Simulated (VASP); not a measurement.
Consider the following.

```yaml
crystal:
  lattice:
    - [0.00000, 2.29784, 2.29784]
    - [2.29784, 0.00000, 2.29784]
    - [2.29784, 2.29784, 0.00000]
  atoms:
    - { symbol: Zr, position: [0.95648, 0.95648, 0.04352] }
    - { symbol: N, position: [0.50000, 0.50000, 0.50000] }
```

These are PBE GGA, VASP's PBE PAW potentials (set 64) (plane waves; VASP 6.6.1) values and carry that method's errors. Run with 600 eV cut-off, 12×12×12 Γ-centred mesh, first-order Methfessel-Paxton smearing of 0.10 eV, potentials Zr_sv N.

**Question.** Give the force on each atom (eV/Å).

**Answer.** 
| atom | Fx | Fy | Fz |
|---|---|---|---|
| Zr1 | 0.000 | 0.000 | 2.136 |
| N2 | 0.000 | 0.000 | -2.136 |

**Question.** Give the stress tensor in GPa (positive for a compressed cell).

**Answer.** 
```
 0.33   0.00   0.00
 0.00   0.33   0.00
 0.00   0.00  13.04
```
The pressure is its mean diagonal, 4.57 GPa.

The compound is ZrN in the rock salt structure. This cell was strained or had an atom moved on purpose. The electron count is odd and the run is not spin-polarised, which forces a metal.
